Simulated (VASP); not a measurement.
Level of theory: PBE GGA, VASP's PBE PAW potentials (set 64) (plane waves; VASP).

A VASP calculation is set up with these files.

**KPOINTS**
```
Automatic
0
gamma
 5 5 5
```

INCAR:
```
# general
SYSTEM =ZnCr3C
PREC   =Accurate
ENCUT  =520
LREAL  =.FALSE.
LASPH  =.TRUE.

# electronic loop
EDIFF  =1E-6
NELM   =100
ALGO   =Normal
LMAXMIX=4

# smearing
ISMEAR =-5

# functional
GGA    =PE

# spin
ISPIN  =2
MAGMOM =0.0 0.0 3.0 3.0 3.0

# ions
ISIF   =2

# output
LWAVE  =.FALSE.
LCHARG =.FALSE.
LORBIT =10
```

### POSCAR
```
ZnCr3C
1
    3.9941610000     0.0000000000     0.0000000000
    0.0000000000     3.9941610000     0.0000000000
    0.0000000000     0.0000000000     3.9941610000
Zn C Cr
1 1 3
Direct
  0.0000000000   0.0000000000   0.0000000000
  0.5000000000   0.5000000000   0.5000000000
  0.0000000000   0.5000000000   0.5000000000
  0.5000000000   0.5000000000   0.0000000000
  0.5000000000   0.0000000000   0.5000000000
```

POTCAR, in this order: Zn C Cr_pv (PBE.64 set). Program: vasp_std.

What VASP printed:

OSZICAR:
```
       N       E                     dE             d eps       ncg     rms          rms(c)
DAV:   1     0.573621895905E+03    0.57362E+03   -0.28170E+04  1464   0.186E+03
DAV:   2     0.232222979964E+01   -0.57130E+03   -0.55162E+03  1440   0.515E+02
DAV:   3    -0.442156262836E+02   -0.46538E+02   -0.44743E+02  1556   0.155E+02
DAV:   4    -0.461409119783E+02   -0.19253E+01   -0.19064E+01  1636   0.296E+01
DAV:   5    -0.461914297358E+02   -0.50518E-01   -0.50378E-01  1744   0.449E+00    0.302E+01
DAV:   6    -0.389597966702E+02    0.72316E+01   -0.64946E+01  1784   0.639E+01    0.141E+01
DAV:   7    -0.379731170608E+02    0.98668E+00   -0.12432E+01  1636   0.327E+01    0.644E+00
DAV:   8    -0.379123388714E+02    0.60778E-01   -0.80903E-01  1632   0.758E+00    0.268E+00
DAV:   9    -0.378675579046E+02    0.44781E-01   -0.18204E-01  1608   0.308E+00    0.845E-01
DAV:  10    -0.378640247718E+02    0.35331E-02   -0.17918E-02  1900   0.117E+00    0.418E-01
DAV:  11    -0.378656831138E+02   -0.16583E-02   -0.41904E-03  1708   0.475E-01    0.286E-01
DAV:  12    -0.378671421219E+02   -0.14590E-02   -0.50286E-04  1956   0.143E-01    0.281E-01
DAV:  13    -0.378691806941E+02   -0.20386E-02   -0.39988E-04  1672   0.122E-01    0.312E-01
DAV:  14    -0.378699013461E+02   -0.72065E-03   -0.79634E-05  1776   0.493E-02    0.330E-01
DAV:  15    -0.378616716054E+02    0.82297E-02   -0.46740E-03  1656   0.426E-01    0.242E-01
DAV:  16    -0.378570358050E+02    0.46358E-02   -0.18084E-03  1788   0.239E-01    0.190E-01
DAV:  17    -0.378556741490E+02    0.13617E-02   -0.15374E-04  1824   0.688E-02    0.171E-01
DAV:  18    -0.378572276270E+02   -0.15535E-02   -0.14372E-04  1632   0.824E-02    0.147E-01
DAV:  19    -0.378526501230E+02    0.45775E-02   -0.19124E-03  1668   0.301E-01    0.883E-02
DAV:  20    -0.378525761387E+02    0.73984E-04   -0.15597E-04  1684   0.735E-02    0.611E-02
DAV:  21    -0.378526501586E+02   -0.74020E-04   -0.10168E-05  1744   0.215E-02    0.509E-02
DAV:  22    -0.378527046935E+02   -0.54535E-04   -0.60541E-06  1544   0.183E-02    0.310E-02
DAV:  23    -0.378525853964E+02    0.11930E-03   -0.87503E-06  1704   0.202E-02    0.159E-02
DAV:  24    -0.378524087593E+02    0.17664E-03   -0.33521E-06  1272   0.126E-02    0.104E-02
DAV:  25    -0.378521852440E+02    0.22352E-03   -0.11904E-05  1468   0.217E-02    0.183E-02
DAV:  26    -0.378521536149E+02    0.31629E-04   -0.10394E-06   960   0.600E-03    0.175E-02
DAV:  27    -0.378521283118E+02    0.25303E-04   -0.17714E-07   780   0.282E-03    0.173E-02
DAV:  28    -0.378521540419E+02   -0.25730E-04   -0.10782E-07   768   0.292E-03    0.173E-02
DAV:  29    -0.378523155568E+02   -0.16151E-03   -0.71885E-06  1380   0.188E-02    0.119E-02
DAV:  30    -0.378527248484E+02   -0.40929E-03   -0.14025E-05  1644   0.233E-02    0.862E-03
DAV:  31    -0.378528192470E+02   -0.94399E-04   -0.17909E-06  1040   0.779E-03    0.908E-03
DAV:  32    -0.378527531723E+02    0.66075E-04   -0.39232E-07   776   0.504E-03    0.969E-03
DAV:  33    -0.378527786741E+02   -0.25502E-04   -0.10490E-07   780   0.273E-03    0.896E-03
DAV:  34    -0.378526933430E+02    0.85331E-04   -0.40300E-07   800   0.493E-03    0.929E-03
DAV:  35    -0.378526888494E+02    0.44936E-05   -0.90769E-08   760   0.162E-03    0.915E-03
DAV:  36    -0.378526758499E+02    0.12999E-04   -0.34896E-08   768   0.116E-03    0.925E-03
DAV:  37    -0.378526801820E+02   -0.43321E-05   -0.11813E-08   760   0.662E-04    0.928E-03
DAV:  38    -0.378526859614E+02   -0.57793E-05   -0.16096E-08   768   0.891E-04    0.909E-03
DAV:  39    -0.378527055577E+02   -0.19596E-04   -0.25936E-08   760   0.105E-03    0.896E-03
DAV:  40    -0.378528079263E+02   -0.10237E-03   -0.67392E-07   844   0.526E-03    0.838E-03
DAV:  41    -0.378527695041E+02    0.38422E-04   -0.16439E-07   744   0.396E-03    0.848E-03
DAV:  42    -0.378526086505E+02    0.16085E-03   -0.20790E-06  1100   0.102E-02    0.100E-02
DAV:  43    -0.378527187596E+02   -0.11011E-03   -0.74042E-07   848   0.704E-03    0.115E-02
DAV:  44    -0.378528597657E+02   -0.14101E-03   -0.12313E-06   968   0.715E-03    0.133E-02
DAV:  45    -0.378528399481E+02    0.19818E-04   -0.10634E-07   732   0.281E-03    0.142E-02
DAV:  46    -0.378528238484E+02    0.16100E-04   -0.23543E-08   732   0.115E-03    0.130E-02
DAV:  47    -0.378528200273E+02    0.38211E-05   -0.78255E-09   732   0.541E-04    0.124E-02
DAV:  48    -0.378529503678E+02   -0.13034E-03   -0.12253E-06   892   0.770E-03    0.102E-02
DAV:  49    -0.378529542069E+02   -0.38391E-05   -0.18244E-07   732   0.261E-03    0.106E-02
DAV:  50    -0.378530866044E+02   -0.13240E-03   -0.12973E-06   968   0.794E-03    0.955E-03
DAV:  51    -0.378531874039E+02   -0.10080E-03   -0.89884E-07   836   0.661E-03    0.126E-02
DAV:  52    -0.378531703066E+02    0.17097E-04   -0.14107E-07   732   0.303E-03    0.122E-02
DAV:  53    -0.378531761102E+02   -0.58037E-05   -0.41153E-08   732   0.126E-03    0.116E-02
DAV:  54    -0.378532079015E+02   -0.31791E-04   -0.85170E-08   732   0.197E-03    0.116E-02
DAV:  55    -0.378532645740E+02   -0.56673E-04   -0.22570E-07   740   0.311E-03    0.133E-02
DAV:  56    -0.378532158710E+02    0.48703E-04   -0.35208E-07   732   0.489E-03    0.179E-02
DAV:  57    -0.378531899131E+02    0.25958E-04   -0.14884E-07   732   0.178E-03    0.176E-02
DAV:  58    -0.378531638273E+02    0.26086E-04   -0.63209E-08   732   0.154E-03    0.180E-02
DAV:  59    -0.378532005492E+02   -0.36722E-04   -0.94271E-08   732   0.267E-03    0.173E-02
DAV:  60    -0.378528441743E+02    0.35637E-03   -0.77414E-06  1432   0.199E-02    0.164E-02
DAV:  61    -0.378525910182E+02    0.25316E-03   -0.63562E-06  1524   0.147E-02    0.185E-02
DAV:  62    -0.378525830066E+02    0.80117E-05   -0.40754E-07   744   0.456E-03    0.181E-02
DAV:  63    -0.378527583738E+02   -0.17537E-03   -0.21088E-06  1112   0.972E-03    0.160E-02
DAV:  64    -0.378527301195E+02    0.28254E-04   -0.22611E-07   732   0.361E-03    0.158E-02
DAV:  65    -0.378527605033E+02   -0.30384E-04   -0.89830E-08   732   0.219E-03    0.152E-02
DAV:  66    -0.378523988304E+02    0.36167E-03   -0.95275E-06  1440   0.217E-02    0.218E-02
DAV:  67    -0.378523996321E+02   -0.80169E-06   -0.77838E-07   832   0.563E-03
   1 F= -.37852400E+02 E0= -.37852400E+02  d E =0.000000E+00  mag=     4.2402
```

**OUTCAR**
```
------------------------ aborting loop because EDIFF is reached ----------------------------------------
  FORCE on cell =-STRESS in cart. coord.  units (eV):
  Direction    XX          YY          ZZ          XY          YZ          ZX
  --------------------------------------------------------------------------------------
  Total       -5.5313616     -5.5313616     -5.5313616      0.0000000     -0.0000000     -0.0000000
  in kB     -139.0804000   -139.0804000   -139.0804000      0.0000000     -0.0000000     -0.0000000
  external PRESSURE =    -139.0804000 kB  Pullay stress =       0.0000000 kB
  volume of cell :       63.72
      direct lattice vectors                 reciprocal lattice vectors
     3.994161000  0.000000000  0.000000000     0.250365471  0.000000000  0.000000000
     0.000000000  3.994161000  0.000000000     0.000000000  0.250365471  0.000000000
     0.000000000  0.000000000  3.994161000     0.000000000  0.000000000  0.250365471
 POSITION                                       TOTAL-FORCE (eV/Angst)
 -----------------------------------------------------------------------------------
      0.00000      0.00000      0.00000         0.000000      0.000000      0.000000
      1.99708      1.99708      1.99708         0.000000      0.000000      0.000000
      0.00000      1.99708      1.99708         0.000000      0.000000      0.000000
      1.99708      1.99708      0.00000         0.000000      0.000000      0.000000
      1.99708      0.00000      1.99708         0.000000      0.000000      0.000000
 -----------------------------------------------------------------------------------
    total drift:                                0.000000      0.000000     -0.000000
  FREE ENERGIE OF THE ION-ELECTRON SYSTEM (eV)
  ---------------------------------------------------
  free  energy   TOTEN  =       -37.8523996321 eV

  energy  without entropy=      -37.8523996321  energy(sigma->0) =      -37.85239963

 total charge

# of ion       s       p       d       tot
------------------------------------------
    1        0.583   0.487   9.711  10.780
    2        0.896   1.555   0.000   2.451
    3        0.311   6.321   4.147  10.779
    4        0.311   6.321   4.147  10.779
    5        0.311   6.321   4.147  10.779
--------------------------------------------------
tot          2.412  21.006  22.151  45.569

 magnetization (x)

# of ion       s       p       d       tot
------------------------------------------
    1       -0.030  -0.039   0.029  -0.040
    2       -0.013  -0.072   0.000  -0.085
    3        0.008   0.009   1.393   1.409
    4        0.008   0.009   1.393   1.409
    5        0.008   0.009   1.393   1.409
--------------------------------------------------
tot         -0.020  -0.085   4.208   4.103
```
(Selected blocks of OUTCAR.)

The moments were started parallel, and other spin orders were not tried in this run. For a metal the tetrahedron method with Blöchl corrections gives inexact stress and forces.

The structure was generated: ZnCr3C was put into the cubic-perovskite type (Pm-3m), which need not be its known phase. The cell was not relaxed at this level. The k-mesh is coarse (spacing up to 0.31 per Å, 2π included), so the numbers may not be converged in it. The run is one of a series of settings (ISMEAR = -5, SIGMA removed against the base run), some of them coarse on purpose.
